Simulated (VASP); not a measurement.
**AlCl2 with optPBE-vdW: from relaxation to properties**

Aim: relax AlCl2, then compute properties on the relaxed cell. The steps: relaxing cell and atoms (optPBE-vdW), second relaxation, single point with fields (optPBE-vdW), band structure (optPBE-vdW), density of states (optPBE-vdW), core-level energies (optPBE-vdW), band structure (HSE06), relaxing the atoms (optPBE-vdW), changed input and total energy, forces and stress (optPBE-vdW), changed input. The cell is generated by rule, not measured, and may not be a known phase.

Main program and level: VASP 6.6.1; optPBE-vdW; plane waves and PAW (Al, Cl), in the first sound run; inputs show where later runs differ.

Report form: the programs' logs are mostly left out.

### Step 1. Starting point

Before any relaxation, the start is as follows. Symmetry: I4/mmm, No. 139, tetragonal system. The conventional cell has a = 4.553 Å, b = 4.553 Å, c = 7.131 Å, α = 90.00°, β = 90.00°, γ = 90.00°. Nearest to Al lie 2 Cl at 1.71 Å. Nearest to Cl lie 1 Al at 1.71 Å. Farther neighbours and most contacts between anions are not listed.

### Step 2. Relaxing cell and atoms (optPBE-vdW)

Properties are meant for the cell that this level of theory prefers, so cell and atoms are relaxed first (ISIF = 3) until forces and stress are small; EDIFFG sets the threshold. optPBE-vdW pairs nonlocal correlation with a PBE-like exchange and tends to long distances. LUSE_VDW switches on a nonlocal correlation term for dispersion.

File INCAR:

```
SYSTEM = AlCl2
PREC = Accurate
ENCUT = 400
EDIFF = 1E-06
NELM = 100
ISMEAR = 0
SIGMA = 0.05
LREAL = .FALSE.
ALGO = Normal
GGA = OR
AGGAC = 0
LUSE_VDW = .TRUE.
LASPH = .TRUE.
LORBIT = 11
LWAVE = .FALSE.
LCHARG = .FALSE.
IBRION = 2
NSW = 60
ISIF = 3
EDIFFG = -0.01
```

File POSCAR:

```
AlCl2
1.0
   -2.2765565700      2.2765565700      3.5654746100
    2.2765565700     -2.2765565700      3.5654746100
    2.2765565700      2.2765565700     -3.5654746100
Al Cl
1 2
Direct
    0.5000000000      0.5000000000      0.0000000000
    0.7395361100      0.7395361100      0.0000000000
    0.2604638900      0.2604638900      0.0000000000
```

File KPOINTS:

```
Automatic mesh
0
Gamma
7 7 7
0 0 0
```

PAW data sets: Al and Cl (PBE family, release 64).

Launch:

```bash
$ mpirun -np 1 vasp_std
```

Elapsed: 16 min, on 1 MPI rank of Intel Xeon Platinum 8375C at 2.90GHz (Ice Lake), shared host; peak memory 0.39 GiB.

This run has no spin polarisation. Its electron count is odd, so without a moment it is a metal by construction. The k-mesh is coarse for a metal. The PAW data sets were made with PBE, which is usual practice but a small mismatch for other functionals. After so large a change of volume the plane waves of the start cell no longer fit, so the final stress carries a basis-set error. The run keeps the 16 symmetry operations of its start, so it cannot find a distortion of lower symmetry.

The steps of the relaxation:

```tsv
step	energy less that of the first step (eV)	largest force (eV/Å)	pressure (GPa)	volume (Å³)
1	0.0000	15.2120	40.54	73.92
2	-0.7184	0.3169	-8.37	144.50
3	-1.7104	0.3866	-6.95	132.36
4	-2.1799	0.2969	-6.26	125.12
5	-3.9689	0.2397	-5.39	97.83
6	-4.9654	0.1530	-1.03	85.75
7	-4.9764	0.9177	4.96	79.81
8	-5.0530	0.2259	1.45	82.89
9	-5.0547	0.3242	2.00	82.38
10	-5.0547	0.2889	1.81	82.55
11	-5.1426	0.1745	1.19	85.92
12	-5.2485	0.0171	0.33	94.19
13	-5.2634	0.0387	0.14	98.06
14	-5.2643	0.0595	0.09	99.41
15	-5.2642	0.0546	0.10	99.07
16	-5.2648	0.0469	0.06	99.45
17	-5.2658	0.0268	-0.03	100.61
18	-5.2658	0.0216	-0.06	100.91
19	-5.2657	0.0508	0.15	101.00
20	-5.2660	0.0090	0.03	100.95
```

```tsv
cell as run	before	after	change
a (Å)	4.804	5.273	+9.8 %
b (Å)	4.804	5.273	+9.8 %
c (Å)	4.804	5.273	+9.8 %
α (°)	123.43	121.66	-1.4 %
β (°)	123.43	121.66	-1.4 %
γ (°)	84.16	87.15	+3.6 %
volume (Å³/atom)	24.64	33.65	+36.6 %
```

The atoms that moved most (Å, as changes of fractional coordinates times the final cell):

```tsv
atom	dx	dy	dz	length
Cl2	0.000	0.000	0.393	0.393
Cl3	0.000	0.000	-0.393	0.393
```

The relaxed structure:

```
Al Cl
1.0
    -2.57025    2.57025    3.82013
     2.57025   -2.57025    3.82013
     2.57025    2.57025   -3.82013
Al Cl
1 2
Direct
  0.50000 0.50000 0.00000
  0.79096 0.79096 0.00000
  0.20904 0.20904 0.00000
```

This step gave:

```yaml
electrons: 17
bands: 12
irreducible_k_points: 40
symmetry_operations: 16
free_energy_toten: -4.029 eV
energy_at_zero_smearing: -4.029 eV
fermi_energy: 1.441 eV
pressure: 0.03129 GPa
metallic: yes
scf_cycles_over_all_ionic_steps: 167
```

It ends with a largest force of 0.009 eV/Å and a pressure of 0.03 GPa.

### Step 3. Second relaxation

The basis stayed that of the start cell while the cell moved. A rerun from the cell reached resets it; the error of the finite cutoff stays. The mesh changes with the cell too.

INCAR is that of step 2.

File POSCAR:

```
AlCl2
1.0
   -2.5702454298      2.5702454298      3.8201283938
    2.5702454298     -2.5702454298      3.8201283938
    2.5702454298      2.5702454298     -3.8201283938
Al Cl
1 2
Direct
    0.5000000000      0.5000000000      0.0000000000
    0.7909601676      0.7909601676      0.0000000000
    0.2090398324      0.2090398324      0.0000000000
```

File KPOINTS:

```
Automatic mesh
0
Gamma
6 6 6
0 0 0
```

Launch:

```bash
$ mpirun -np 1 vasp_std
```

Run time: 3.8 min. Hardware: 1 MPI rank; peak memory 0.46 GiB.

Step by step:

```tsv
step	energy less that of the first step (eV)	largest force (eV/Å)	pressure (GPa)	volume (Å³)
1	0.0000	0.0167	0.04	100.95
2	-0.0001	0.0195	0.05	101.07
3	-0.0004	0.0264	0.07	101.44
4	-0.0005	0.0095	0.02	101.64
```

```tsv
conventional cell, symmetrised	before	after	change
a (Å)	5.140	5.164	+0.5 %
b (Å)	5.140	5.164	+0.5 %
c (Å)	7.640	7.624	-0.2 %
volume (Å³/atom)	33.65	33.88	+0.7 %
```

Final coordinates:

```xyz
3
Lattice="-2.5819 2.5819 3.8121 2.5819 -2.5819 3.8121 2.5819 2.5819 -3.8121" Properties=species:S:1:pos:R:3 pbc="T T T"
Al    0.0000    0.0000    3.8121
Cl    0.0000    0.0000    6.0348
Cl    0.0000    0.0000    1.5893
```

Numbers from this step:

```
irreducible k-points            : 30
free energy (TOTEN)             : -4.045 eV
energy at zero smearing         : -4.043 eV
Fermi energy                    : 1.419 eV
pressure                        : 0.02204 GPa
SCF cycles over all ionic steps : 31
```

It ends with a largest force of 0.009 eV/Å and a pressure of 0.02 GPa.

### Step 4. Single point with fields (optPBE-vdW)

The relaxed cell gets a fresh self-consistent run, on a basis set for its own volume, to fix the density and to check the remaining stress.

INCAR: that of step 3 with these lines changed.

```diff
@@ -15,6 +15,5 @@
 LWAVE = .FALSE.
-LCHARG = .FALSE.
-IBRION = 2
-NSW = 60
-ISIF = 3
-EDIFFG = -0.01
+LCHARG = .TRUE.
+ISIF = 2
+LELF = .TRUE.
+LVHAR = .TRUE.
```

File POSCAR:

```
AlCl2
1.0
   -2.5818537832      2.5818537832      3.8120509093
    2.5818537832     -2.5818537832      3.8120509093
    2.5818537832      2.5818537832     -3.8120509093
Al Cl
1 2
Direct
    0.5000000000      0.5000000000      0.0000000000
    0.7915376366      0.7915376366      0.0000000000
    0.2084623634      0.2084623634      0.0000000000
```

KPOINTS is that of step 3.

Launch:

```bash
$ mpirun -np 1 vasp_std
```

It took 79 s on 1 MPI rank; peak memory 0.47 GiB.

Numbers from this step:

```
SCF cycles              : 14
energy at zero smearing : -4.044 eV
Fermi energy            : 1.418 eV
pressure                : 0.02243 GPa
```

Valence electrons inside each PAW sphere by angular momentum. Sphere charges, by row:

```tsv
atom	s (e)	p (e)	d (e)	tot (e)
Al1	0.508	0.189	0	0.697
Cl2	1.63	3.496	0	5.126
Cl3	1.63	3.496	0	5.126
```

Electrostatic potential energy in the ac plane of the conventional cell at fractional y = 0.500, with atoms of Al and Cl within 0.2 Å of it. With pseudopotentials it is smooth inside the atoms' cores, unlike the true potential.

Ten even steps from '0' (-86 eV) to '9' (5 eV), each cell a mean:
```
99998510379999
99999865789999
99999988899999
99999877899999
99999621489999
99999400179999
99999510389999
99999866799999
99999999999999
99999999999999
99999999999999
99999988999999
99999743699999
99999400279999
99999500289999
99999743699999
99999988899999
99999887899999
99998743589999
99998500279999
```
Columns run along a (5.2 Å; values clipped at the 3rd and 97th percentile), rows up along c (7.6 Å), edges of the conventional cell, whose origin can differ from the input's. Atoms in or near the plane, at fractional coordinates: Al at (0.50, 0.00), Cl at (0.50, 0.29), Cl at (0.50, 0.71).

ELF in the ac plane of the conventional cell at fractional y = 0.500, with atoms of Al and Cl within 0.2 Å of it. It is the smooth field of the valence electrons, not physical close to the nuclei.

Values, 20 rows by 14 columns, each cell a mean:
```
0.01 0.05 0.29 0.60 0.71 0.55 0.27 0.21 0.40 0.67 0.68 0.44 0.13 0.02
0.01 0.03 0.13 0.32 0.49 0.56 0.59 0.60 0.56 0.52 0.40 0.22 0.06 0.01
0.00 0.01 0.06 0.20 0.40 0.61 0.73 0.76 0.68 0.50 0.28 0.11 0.03 0.01
0.00 0.01 0.09 0.32 0.59 0.75 0.81 0.82 0.79 0.68 0.44 0.16 0.03 0.01
0.00 0.02 0.16 0.52 0.78 0.84 0.74 0.68 0.82 0.83 0.66 0.30 0.05 0.01
0.00 0.02 0.21 0.62 0.84 0.86 0.60 0.43 0.79 0.87 0.75 0.39 0.07 0.01
0.00 0.02 0.19 0.59 0.84 0.88 0.77 0.68 0.84 0.87 0.73 0.36 0.06 0.01
0.00 0.01 0.10 0.41 0.71 0.83 0.84 0.84 0.84 0.77 0.56 0.22 0.03 0.01
0.01 0.01 0.03 0.15 0.35 0.51 0.60 0.62 0.56 0.44 0.24 0.07 0.01 0.01
0.01 0.01 0.01 0.03 0.06 0.11 0.14 0.15 0.13 0.09 0.04 0.02 0.01 0.01
0.01 0.01 0.02 0.06 0.15 0.25 0.32 0.33 0.28 0.19 0.09 0.03 0.01 0.01
0.00 0.01 0.06 0.26 0.53 0.69 0.76 0.77 0.73 0.62 0.38 0.12 0.02 0.01
0.00 0.02 0.15 0.51 0.78 0.86 0.84 0.82 0.87 0.84 0.65 0.28 0.05 0.01
0.00 0.02 0.21 0.62 0.85 0.87 0.66 0.54 0.82 0.88 0.75 0.39 0.07 0.01
0.00 0.02 0.19 0.59 0.83 0.86 0.64 0.50 0.79 0.86 0.72 0.36 0.06 0.01
0.00 0.02 0.12 0.43 0.71 0.82 0.80 0.77 0.82 0.78 0.57 0.24 0.04 0.01
0.00 0.01 0.07 0.24 0.49 0.69 0.79 0.80 0.74 0.59 0.35 0.13 0.03 0.01
0.00 0.02 0.08 0.22 0.40 0.57 0.69 0.72 0.63 0.48 0.30 0.13 0.03 0.01
0.01 0.04 0.20 0.45 0.58 0.53 0.44 0.44 0.50 0.59 0.52 0.31 0.08 0.01
0.01 0.07 0.34 0.67 0.77 0.57 0.20 0.13 0.39 0.72 0.75 0.50 0.15 0.02
```
Columns run along a (5.2 Å), rows up along c (7.6 Å), edges of the conventional cell, whose origin can differ from the input's. Atoms in or near the plane, at fractional coordinates: Al at (0.50, 0.00), Cl at (0.50, 0.29), Cl at (0.50, 0.71).

Valence density in the ac plane of the conventional cell at fractional y = 0.500, with atoms of Al and Cl within 0.2 Å of it. It is the smooth field of the valence electrons, not physical close to the nuclei.

Ten even steps from '_' (0.0 e/Å³) to '@' (1.6 e/Å³), each cell a mean:
```
____________________________
__________........__________
__________..::--::..________
________..--**##++::________
________::##@@@@@@==..______
________--@@**--@@++..______
________::##@@%%@@==..______
________..--**##++::________
__________....::..__________
____________________________
____________________________
__________::----::..________
________..++%%@@##--________
________--%%##++@@++..______
________--%%%%++@@++..______
________::++@@@@##--________
________..::==++--..________
__________..::::....________
__________..____..__________
____________________________
```
Columns run along a (5.2 Å), rows up along c (7.6 Å), edges of the conventional cell, whose origin can differ from the input's. Atoms in or near the plane, at fractional coordinates: Al at (0.50, 0.00), Cl at (0.50, 0.29), Cl at (0.50, 0.71).

In this run the pressure is 0.02 GPa, small enough to go on.

### Step 5. Band structure (optPBE-vdW)

Levels along the symmetry lines show where the bands peak and cross; KPOINTS_OPT computes them in the converged potential.

INCAR: that of step 4 with these lines changed.

```diff
@@ -15,5 +15,2 @@
 LWAVE = .FALSE.
-LCHARG = .TRUE.
-ISIF = 2
-LELF = .TRUE.
-LVHAR = .TRUE.
+LCHARG = .FALSE.
```

POSCAR is that of step 4.

KPOINTS is that of step 4.

File KPOINTS_OPT:

```
Line mode
16
Line-mode
Reciprocal
  0.00000000   0.00000000   0.00000000 GAMMA
  0.00000000   0.00000000   0.50000000 X

  0.00000000   0.00000000   0.50000000 X
 -0.22935906   0.22935906   0.50000000 Y

 -0.22935906   0.22935906   0.50000000 Y
 -0.36467953   0.36467953   0.36467953 S

 -0.36467953   0.36467953   0.36467953 S
  0.00000000   0.00000000   0.00000000 GAMMA

  0.00000000   0.00000000   0.00000000 GAMMA
  0.50000000   0.50000000  -0.50000000 Z

  0.50000000   0.50000000  -0.50000000 Z
  0.36467953   0.63532047  -0.36467953 S1

  0.36467953   0.63532047  -0.36467953 S1
  0.00000000   0.50000000   0.00000000 N

  0.00000000   0.50000000   0.00000000 N
  0.25000000   0.25000000   0.25000000 P

  0.25000000   0.25000000   0.25000000 P
  0.50000000   0.50000000  -0.22935906 Y1

  0.50000000   0.50000000  -0.22935906 Y1
  0.50000000   0.50000000  -0.50000000 Z

  0.00000000   0.00000000   0.50000000 X
  0.25000000   0.25000000   0.25000000 P
```

Launch:

```bash
$ mpirun -np 1 vasp_std
```

Elapsed: 2.1 min, on 1 MPI rank; peak memory 0.46 GiB.

Electronic bands along the path, in eV, zero at the Fermi level; # counts the bands kept:

```tsv
point	#4	#5	#6	#7	#8
Γ	-4.07	-3.29	-3.29	-1.47	1.68
0.47 of the way	-4.16	-3.57	-3.22	-0.92	1.19
X	-4.36	-3.13	-2.87	-0.39	0.75
0.53 of the way	-4.18	-3.37	-2.89	-0.28	0.98
Y	-3.82	-3.81	-2.93	-0.13	1.57
0.47 of the way	-4.11	-3.54	-3.02	-0.07	2.01
S	-4.38	-3.27	-3.21	-0.05	2.25
0.53 of the way	-3.85	-3.82	-3.67	-0.82	1.39
Γ	-4.07	-3.29	-3.29	-1.47	1.68
0.47 of the way	-4.32	-3.16	-3.16	-0.12	2.40
Z	-4.40	-3.01	-3.01	0.09	3.20
0.47 of the way	-4.42	-3.07	-3.05	0.06	2.87
S1	-4.38	-3.27	-3.21	-0.05	2.25
0.47 of the way	-4.17	-3.51	-3.42	0.08	1.84
N	-3.88	-3.84	-3.74	0.32	1.64
0.47 of the way	-4.41	-3.29	-3.27	0.36	1.67
P	-4.70	-3.00	-3.00	0.42	1.70
0.53 of the way	-4.28	-3.32	-2.92	0.04	1.20
Y1	-3.82	-3.81	-2.93	-0.13	1.57
0.53 of the way	-4.38	-3.24	-2.99	0.03	2.67
Z	-4.40	-3.01	-3.01	0.09	3.20
jump to X	-4.36	-3.13	-2.87	-0.39	0.75
0.53 of the way	-4.48	-3.08	-2.91	0.05	1.06
P	-4.70	-3.00	-3.00	0.42	1.70
```

Of the projections kept (Al, Cl), the largest for each band there; the rest of the weight can lie on other orbitals:

```tsv
point	#4	#5	#6	#7	#8
Γ	Cl 1.00	Cl 0.99	Cl 0.99	Cl 0.57	Al 0.95
X	Cl 1.00	Cl 0.99	Cl 1.00	Cl 0.54	Al 0.99
Y	Cl 0.98	Cl 1.00	Cl 1.00	Cl 0.58	Al 0.78
S	Cl 0.97	Cl 1.00	Cl 1.00	Cl 0.60	Al 0.58
Γ	Cl 1.00	Cl 0.99	Cl 0.99	Cl 0.57	Al 0.95
Z	Cl 0.91	Cl 1.00	Cl 1.00	Cl 0.61	Al 0.65
```

There is no gap at this level.

Of the bands kept, 1 crosses the Fermi level on this path.

### Step 6. Density of states (optPBE-vdW)

Here the states are counted by energy and projected on the atoms. The mesh is finer than in the run before.

INCAR: that of step 5 with these lines changed.

```diff
@@ -5,3 +5,3 @@
 NELM = 100
-ISMEAR = 0
+ISMEAR = -5
 SIGMA = 0.05
@@ -16 +16,2 @@
 LCHARG = .FALSE.
+NEDOS = 2001
```

POSCAR is that of step 5.

File KPOINTS:

```
Automatic mesh
0
Gamma
9 9 9
0 0 0
```

Launch:

```bash
$ mpirun -np 1 vasp_std
```

Wall time 2 min (1 MPI rank); peak memory 0.49 GiB.

With tetrahedra the forces and stress of a metal are not exact derivatives of the energy.

This step gave:

```yaml
scf_cycles: 15
irreducible_k_points: 75
free_energy_toten: -4.043 eV
fermi_energy: 1.401 eV
pressure: -0.001475 GPa
dos_at_the_fermi_level: 2.258 states/eV/cell
```

The density of states has structure finer than the step of the table below, so its rows give means over 0.5 eV, whole bins alone (the curve runs from -12.0 to 3.83 eV). Peaks (eV: height): total -3.98: 6.10, -3.67: 5.28, -3.19: 6.16, 0.24: 4.16; Cl p -3.98: 3.57, -3.67: 3.23, -3.15: 4.12, 0.24: 1.40; Al p -4.63: 0.168, 1.63: 0.480, 2.35: 0.596; Al s -6.10: 0.441, 0.24: 0.656.

States under -12.0 eV and over 3.8 eV are left out. The density of states by energy, zero at the Fermi level; means over each step; values in states/eV/cell:

```tsv
energy (eV)	total	Cl p	Al p	Al s
-7.5	0	0	0	0
-7.0	0.483	0.184	9.8e-4	0.0643
-6.5	2.27	0.918	0.00829	0.300
-6.0	1.29	0.512	0.00695	0.180
-5.5	1.30	0.694	0.0615	0.0318
-5.0	1.98	1.06	0.0884	0.0331
-4.5	4.67	2.55	0.106	0.00960
-4.0	4.12	2.39	0.0240	0.00148
-3.5	4.54	2.87	0.0290	5.6e-4
-3.0	3.36	2.28	0.0112	5.8e-5
-2.5	0	0	0	0
-2.0	0	0	0	0
-1.5	0.0150	0.00273	2.2e-5	0.00228
-1.0	0.256	0.0557	5.1e-4	0.0403
-0.5	0.835	0.210	0.00173	0.144
0.0	2.37	0.722	0.00430	0.402
0.5	0.537	0.181	8.2e-4	0.0863
1.0	0.547	0.0128	0.0851	6.1e-4
1.5	2.10	0.135	0.328	0.00450
2.0	2.13	0.178	0.367	0.00872
2.5	2.72	0.302	0.498	0.00594
3.0	0.488	0.0570	0.0970	3.8e-4
3.5	0	0	0	0
```

The finer mesh and the other smearing move the Fermi level by -0.02 eV from the 6×6×6 run, a small shift, which tests the Fermi level alone. Of the states within 0.3 eV of the Fermi level, the largest shares in the PAW spheres are Cl p 31 % and Al s 17 %. The rest lies in smaller channels or between the spheres.

### Step 7. Core-level energies (optPBE-vdW)

Core levels shift with the potential at each site, so they tell like atoms on unlike sites apart.

INCAR: that of step 6 with these lines changed.

```diff
@@ -5,3 +5,3 @@
 NELM = 100
-ISMEAR = -5
+ISMEAR = 0
 SIGMA = 0.05
@@ -16,2 +16,2 @@
 LCHARG = .FALSE.
-NEDOS = 2001
+ICORELEVEL = 1
```

POSCAR is that of step 6.

File KPOINTS:

```
Automatic mesh
0
Gamma
6 6 6
0 0 0
```

Launch:

```bash
$ mpirun -np 1 vasp_std
```

The job ended after 83 s (1 MPI rank; peak memory 0.47 GiB).

These are scalar-relativistic Kohn-Sham levels of the ground state, with no core hole, so they are not binding energies.

Numbers from this step:

```yaml
scf_cycles: 14
irreducible_k_points: 30
free_energy_toten: -4.045 eV
fermi_energy: 1.418 eV
pressure: 0.02243 GPa
```

[end of part 1 of 2]

[Lines on the potential files, build, host, timing and source positions are cut from VASP's logs without a mark.]

[Logs are printed without paths, hosts, clocks, repeated set-up lines and the standing remarks that a program may print on its own settings, such as how far it seeks lower states.]

[Hosts, paths, dates, database ids (printed as entryN), source tags and the programs' standing remarks are cut or masked in the printed files.]

[A measured line is paired with the nearest computed mode of its activity, which favours agreement.]

[In band tables of VASP the shares of atoms and orbitals are scaled to a sum of 1 inside the atoms' spheres.]
